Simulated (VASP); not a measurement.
# CrO2: structure and properties in VASP, part 4 of 12

What structure and properties does optB86b-vdW + U give CrO2, and how near are they to the measured ones? The start is a cell from a database of measured crystal structures.

VASP 6.6.1, plane waves and PAW; the level of theory is named at each step.

So far, gap on the k-mesh (eV): step 3 (magnetic order: antiferromagnetic within the cell) 0.326.

### Step 5. Magnetic order: antiferromagnetic, q = (1/2, 1/2, 1/2)

Level of this step: optB86b-vdW, DFT+U (Cr d 4 eV), spin-polarised from an antiferromagnetic start; plane waves and PAW (Cr_pv, O) (VASP).

Next, a pattern with opposite moments, which needs a doubled cell; q is given in the reciprocal vectors of the primitive cell.

INCAR

```
SYSTEM = CrO2
PREC = Accurate
ENCUT = 520
EDIFF = 1E-06
NELM = 100
ISMEAR = 0
SIGMA = 0.05
LREAL = .FALSE.
ALGO = Normal
GGA = MK
AGGAC = 0
LUSE_VDW = .TRUE.
PARAM1 = 0.1234
PARAM2 = 1
LASPH = .TRUE.
NBANDS = 66
ISPIN = 2
MAGMOM = 3 -3 3 -3 0 0 0 0 0 0 0 0
LDAU = .TRUE.
LDAUTYPE = 2
LDAUL = 2 -1
LDAUU = 4 0
LDAUJ = 0 0
LDAUPRINT = 1
LMAXMIX = 4
LORBIT = 11
LWAVE = .FALSE.
LCHARG = .FALSE.
KPAR = 8
ISIF = 2
```

POSCAR

```
CrO2
1.0
   -4.4210000000      0.0000000000     -2.9170000000
    0.0000000000     -4.4210000000      2.9170000000
   -4.4210000000      0.0000000000      2.9170000000
Cr O
4 8
Direct
    0.0000000000      0.0000000000      0.0000000000
    0.5000000000      0.0000000000      0.5000000000
    0.2500000000      0.5000000000      0.2500000000
    0.7500000000      0.5000000000      0.7500000000
    0.6990000000      0.6990000000      0.0000000000
    0.1990000000      0.6990000000      0.5000000000
    0.2500000000      0.1990000000      0.5510000000
    0.7500000000      0.1990000000      0.0510000000
    0.3010000000      0.3010000000      0.0000000000
    0.8010000000      0.3010000000      0.5000000000
    0.2500000000      0.8010000000      0.9490000000
    0.7500000000      0.8010000000      0.4490000000
```

KPOINTS

```
Automatic mesh
0
Gamma
5 5 5
0 0 0
```

The projector-augmented-wave data sets are Cr_pv and O (PBE family, release 64).

Command:

```sh
$ mpirun -np 8 vasp_std
```

Output:

```text
[... set-up lines as in an earlier step ...]
 entering main loop
       N       E                     dE             d eps       ncg     rms          rms(c)
DAV:   1     0.136463828092E+04    0.13646E+04   -0.51011E+04  4752   0.165E+03
DAV:   2     0.578364005216E+02   -0.13068E+04   -0.11873E+04  5078   0.512E+02
DAV:   3    -0.881930110618E+02   -0.14603E+03   -0.14103E+03  5012   0.184E+02
DAV:   4    -0.924935462944E+02   -0.43005E+01   -0.42688E+01  5284   0.314E+01
DAV:   5    -0.926051666970E+02   -0.11162E+00   -0.11154E+00  6710   0.450E+00    0.596E+01
DAV:   6    -0.729730563844E+02    0.19632E+02   -0.15879E+02  5716   0.931E+01    0.473E+01
DAV:   7    -0.657402199519E+02    0.72328E+01   -0.56268E+01  5084   0.819E+01    0.251E+01
DAV:   8    -0.643126586754E+02    0.14276E+01   -0.85444E+00  5072   0.182E+01    0.119E+01
DAV:   9    -0.637195927061E+02    0.59307E+00   -0.20342E+00  6706   0.157E+01    0.572E+00
DAV:  10    -0.638202506333E+02   -0.10066E+00   -0.66517E-01  5536   0.656E+00    0.286E+00
DAV:  11    -0.638434233395E+02   -0.23173E-01   -0.67237E-02  5622   0.154E+00    0.163E+00
DAV:  12    -0.638501994291E+02   -0.67761E-02   -0.10201E-02  5850   0.725E-01    0.666E-01
DAV:  13    -0.638525924808E+02   -0.23931E-02   -0.17478E-03  5706   0.292E-01    0.310E-01
DAV:  14    -0.638529806865E+02   -0.38821E-03   -0.63235E-04  5458   0.128E-01    0.203E-01
DAV:  15    -0.638534551056E+02   -0.47442E-03   -0.42591E-04  6128   0.160E-01    0.861E-02
DAV:  16    -0.638535746030E+02   -0.11950E-03   -0.21961E-04  5198   0.108E-01    0.542E-02
DAV:  17    -0.638535820018E+02   -0.73988E-05   -0.54882E-05  5768   0.753E-02    0.281E-02
DAV:  18    -0.638535838080E+02   -0.18062E-05   -0.28643E-05  4982   0.295E-02    0.165E-02
DAV:  19    -0.638535833631E+02    0.44486E-06   -0.15546E-06  3504   0.135E-02
   1 F= -.63853583E+02 E0= -.63853583E+02  d E =-.481086E-06  mag=     0.0000
```

Wall time 2.5 min (8 MPI ranks of Intel Xeon 6975P-C (Granite Rapids), shared host); peak memory 5.8 GiB.

From OUTCAR (step 5):

```text
   ENCUT  =  520.0 eV  38.22 Ry    6.18 a.u.   9.85  9.85  9.85*2*pi/ulx,y,z

   NELECT =      96.0000    total number of electrons

atom =   1  type =  1  l = 2

 onsite density matrix

spin component  1

  0.6145  0.0000  0.2630  0.0000 -0.0000
  0.0000  0.6688 -0.0000  0.2737 -0.0000
  0.2630 -0.0000  0.7533 -0.0000 -0.0000
  0.0000  0.2737 -0.0000  0.6688  0.0000
 -0.0000 -0.0000 -0.0000  0.0000  0.3279

spin component  2

  0.2661 -0.0000 -0.1229 -0.0000  0.0000
 -0.0000  0.2036  0.0000 -0.1092  0.0000
 -0.1229  0.0000  0.1379  0.0000 -0.0000
 -0.0000 -0.1092  0.0000  0.2036 -0.0000
  0.0000  0.0000 -0.0000 -0.0000  0.1344

 occupancies and eigenvectors

  o =  0.0634  v =  0.0000  0.0000  0.0000  0.0000  0.0000  0.5184  0.0000  0.8551  0.0000  0.0000      0.0000  0.0000  0.0000  0.0000  0.0000  0.0000  0.0000  0.0000  0.0000  0.0000
  o =  0.0944  v =  0.0000  0.0000  0.0000  0.0000  0.0000  0.0000 -0.7071  0.0000 -0.7071  0.0000      0.0000  0.0000  0.0000  0.0000  0.0000  0.0000  0.0000  0.0000  0.0000  0.0000
  o =  0.1344  v =  0.0000  0.0000  0.0000  0.0000  0.0000  0.0000 -0.0000  0.0000  0.0000 -1.0000      0.0000  0.0000  0.0000  0.0000  0.0000  0.0000  0.0000  0.0000  0.0000  0.0000
  o =  0.3128  v =  0.0000  0.0000  0.0000  0.0000  0.0000  0.0000 -0.7071 -0.0000  0.7071  0.0000      0.0000  0.0000  0.0000  0.0000  0.0000  0.0000  0.0000  0.0000  0.0000  0.0000
  o =  0.3279  v =  0.0000 -0.0000 -0.0000 -0.0000 -1.0000  0.0000  0.0000  0.0000  0.0000  0.0000      0.0000  0.0000  0.0000  0.0000  0.0000  0.0000  0.0000  0.0000  0.0000  0.0000
  o =  0.3406  v =  0.0000  0.0000  0.0000  0.0000  0.0000 -0.8551 -0.0000  0.5184  0.0000 -0.0000      0.0000  0.0000  0.0000  0.0000  0.0000  0.0000  0.0000  0.0000  0.0000  0.0000
  o =  0.3951  v =  0.0000  0.7071  0.0000 -0.7071 -0.0000  0.0000  0.0000  0.0000  0.0000  0.0000      0.0000  0.0000  0.0000  0.0000  0.0000  0.0000  0.0000  0.0000  0.0000  0.0000
  o =  0.4119  v = -0.7922  0.0000  0.6102  0.0000 -0.0000  0.0000  0.0000  0.0000  0.0000  0.0000      0.0000  0.0000  0.0000  0.0000  0.0000  0.0000  0.0000  0.0000  0.0000  0.0000
  o =  0.9425  v =  0.0000  0.7071 -0.0000  0.7071 -0.0000  0.0000  0.0000  0.0000  0.0000  0.0000      0.0000  0.0000  0.0000  0.0000  0.0000  0.0000  0.0000  0.0000  0.0000  0.0000
  o =  0.9559  v = -0.6102  0.0000 -0.7922 -0.0000  0.0000  0.0000  0.0000  0.0000  0.0000  0.0000      0.0000  0.0000  0.0000  0.0000  0.0000  0.0000  0.0000  0.0000  0.0000  0.0000

atom =   2  type =  1  l = 2

 onsite density matrix

spin component  1

spin component  2

 occupancies and eigenvectors

  o =  0.0634  v =  0.5184  0.0000  0.8551  0.0000  0.0000  0.0000  0.0000  0.0000  0.0000  0.0000      0.0000  0.0000  0.0000  0.0000  0.0000  0.0000  0.0000  0.0000  0.0000  0.0000
  o =  0.0944  v =  0.0000 -0.7071  0.0000 -0.7071  0.0000  0.0000  0.0000  0.0000  0.0000  0.0000      0.0000  0.0000  0.0000  0.0000  0.0000  0.0000  0.0000  0.0000  0.0000  0.0000
  o =  0.1344  v =  0.0000 -0.0000  0.0000  0.0000 -1.0000  0.0000  0.0000  0.0000  0.0000  0.0000      0.0000  0.0000  0.0000  0.0000  0.0000  0.0000  0.0000  0.0000  0.0000  0.0000
  o =  0.3128  v =  0.0000 -0.7071 -0.0000  0.7071  0.0000  0.0000  0.0000  0.0000  0.0000  0.0000      0.0000  0.0000  0.0000  0.0000  0.0000  0.0000  0.0000  0.0000  0.0000  0.0000
  o =  0.3279  v =  0.0000  0.0000  0.0000  0.0000  0.0000  0.0000 -0.0000 -0.0000 -0.0000 -1.0000      0.0000  0.0000  0.0000  0.0000  0.0000  0.0000  0.0000  0.0000  0.0000  0.0000
  o =  0.3406  v = -0.8551 -0.0000  0.5184  0.0000 -0.0000  0.0000  0.0000  0.0000  0.0000  0.0000      0.0000  0.0000  0.0000  0.0000  0.0000  0.0000  0.0000  0.0000  0.0000  0.0000
  o =  0.3951  v =  0.0000  0.0000  0.0000  0.0000  0.0000  0.0000  0.7071  0.0000 -0.7071 -0.0000      0.0000  0.0000  0.0000  0.0000  0.0000  0.0000  0.0000  0.0000  0.0000  0.0000
[...]
o =  0.3279  v =  0.0000  0.0000  0.0000  0.0000  0.0000  0.0000  0.0000 -0.0000  0.0000  1.0000      0.0000  0.0000  0.0000  0.0000  0.0000  0.0000  0.0000  0.0000  0.0000  0.0000
  o =  0.3406  v = -0.8551 -0.0000 -0.5184 -0.0000 -0.0000  0.0000  0.0000  0.0000  0.0000  0.0000      0.0000  0.0000  0.0000  0.0000  0.0000  0.0000  0.0000  0.0000  0.0000  0.0000
  o =  0.3951  v =  0.0000  0.0000  0.0000  0.0000  0.0000  0.0000 -0.7071 -0.0000 -0.7071  0.0000      0.0000  0.0000  0.0000  0.0000  0.0000  0.0000  0.0000  0.0000  0.0000  0.0000
  o =  0.4119  v =  0.0000  0.0000  0.0000  0.0000  0.0000 -0.7922  0.0000 -0.6102  0.0000 -0.0000      0.0000  0.0000  0.0000  0.0000  0.0000  0.0000  0.0000  0.0000  0.0000  0.0000
  o =  0.9425  v =  0.0000  0.0000  0.0000  0.0000  0.0000  0.0000  0.7071 -0.0000 -0.7071 -0.0000      0.0000  0.0000  0.0000  0.0000  0.0000  0.0000  0.0000  0.0000  0.0000  0.0000
  o =  0.9559  v =  0.0000  0.0000  0.0000  0.0000  0.0000 -0.6102  0.0000  0.7922 -0.0000  0.0000      0.0000  0.0000  0.0000  0.0000  0.0000  0.0000  0.0000  0.0000  0.0000  0.0000

 E-fermi :   5.0787

 spin component 1
 k-point     1 :       0.0000    0.0000    0.0000
  band No.  band energies     occupation
    ...
     44       4.3059      1.00000
     45       4.3059      1.00000
     46       4.4574      1.00000
     47       4.4574      1.00000
     48       4.9479      0.99989
     49       5.2095      0.00011
     50       6.0633      0.00000
     51       7.1778      0.00000
     52       7.3292      0.00000
     53       7.8498      0.00000
    ...

 k-point     2 :       0.2000    0.0000    0.0000
  band No.  band energies     occupation
    ...
     44       4.0504      1.00000
     45       4.1790      1.00000
     46       4.2983      1.00000
     47       4.3542      1.00000
     48       4.7914      1.00000
     49       5.4203      0.00000
     50       6.1288      0.00000
     51       7.4039      0.00000
     52       7.4106      0.00000
     53       7.8891      0.00000
    ...

Total vdW correction in eV:     17.1628706

  Total        3.0842243      3.0842243      6.7634340      0.0000000      0.0000000      0.0000000
  in kB       43.3360255     43.3360255     95.0321130      0.0000000      0.0000000      0.0000000
  external PRESSURE =      60.5680546 kB  Pullay stress =       0.0000000 kB

 POSITION                                       TOTAL-FORCE (eV/Angst)
 -----------------------------------------------------------------------------------
      0.00000      0.00000      0.00000        -0.000000      0.000000     -0.011232
     -4.42100      0.00000      0.00000        -0.000000      0.000000     -0.011232
     -2.21050     -2.21050      1.45850         0.000000      0.000000     -0.011232
     -6.63150     -2.21050      1.45850         0.000000      0.000000     -0.011232
     -3.09028     -3.09028      0.00000        -0.296608     -0.296608      0.005616
     -3.09028     -3.09028      2.91700        -0.296608     -0.296608      0.005616
     -3.54122     -0.87978      1.45850         0.296608     -0.296608      0.005616
     -3.54122     -0.87978     -1.45850         0.296608     -0.296608      0.005616
     -1.33072     -1.33072      0.00000         0.296608      0.296608      0.005616
     -5.75172     -1.33072      0.00000         0.296608      0.296608      0.005616
     -5.30078     -3.54122      4.37550        -0.296608      0.296608      0.005616
     -5.30078     -3.54122      1.45850        -0.296608      0.296608      0.005616
 -----------------------------------------------------------------------------------
    total drift:                               -0.000000     -0.000000     -0.000024

  FREE ENERGIE OF THE ION-ELECTRON SYSTEM (eV)
  ---------------------------------------------------
  free  energy   TOTEN  =       -63.8535833631 eV

  energy  without entropy=      -63.8535828820  energy(sigma->0) =      -63.85358312

Total vdW correction in eV:     17.1629217

 magnetization (x)
# of ion       s       p       d       tot
------------------------------------------
    1        0.004   0.021   2.085   2.110
    2       -0.004  -0.021  -2.085  -2.110
    3        0.004   0.021   2.085   2.110
    4       -0.004  -0.021  -2.085  -2.110
    5       -0.002  -0.057   0.000  -0.059
    6        0.002   0.057   0.000   0.059
    7       -0.002  -0.057   0.000  -0.059
    8        0.002   0.057   0.000   0.059
    9       -0.002  -0.057   0.000  -0.059
   10        0.002   0.057   0.000   0.059
   11       -0.002  -0.057   0.000  -0.059
   12        0.002   0.057   0.000   0.059
--------------------------------------------------
tot          0.000   0.000   0.000   0.000

[... 3 parts as in an earlier step ...]

[... 13 further parts left out ...]
```

Numbers from this step:

```yaml
free_energy_toten: -63.8536 eV
fermi_energy: 5.079 eV
pressure: 6.057 GPa
conduction_bottom_at_k: 0, 0, 0
least_direct_gap_at_k: 0, 0, 0
gap_on_the_k_mesh: 0.2616 eV
least_direct_gap_on_the_k_mesh: 0.2616 eV
```

Force by atom:

```csv
atom,x (eV/Å),y (eV/Å),z (eV/Å),size
Cr1,0.000,0.000,-0.011,0.011
Cr2,0.000,0.000,-0.011,0.011
Cr3,0.000,0.000,-0.011,0.011
Cr4,0.000,0.000,-0.011,0.011
O5,-0.297,-0.297,0.006,0.420
O6,-0.297,-0.297,0.006,0.420
O7,0.297,-0.297,0.006,0.420
O8,0.297,-0.297,0.006,0.420
O9,0.297,0.297,0.006,0.420
O10,0.297,0.297,0.006,0.420
O11,-0.297,0.297,0.006,0.420
O12,-0.297,0.297,0.006,0.420
```

The energy lies +37.3 meV an atom from the first pattern. The run ends antiferromagnetic with a largest moment of 2.11 μB, and the mesh shows a gap of 0.26 eV.

(Part 4 of 12 ends here.)

[Lines on the potential files, build, host, timing and source positions are cut from VASP's logs without a mark.]

[Logs are printed without paths, hosts, clocks, repeated set-up lines and the standing remarks that a program may print on its own settings, such as how far it seeks lower states.]

[Hosts, paths, dates, database ids (printed as entryN), source tags and the programs' standing remarks are cut or masked in the printed files.]

[A measured line is paired with the nearest computed mode of its activity, which favours agreement.]

[In band tables of VASP the shares of atoms and orbitals are scaled to a sum of 1 inside the atoms' spheres.]
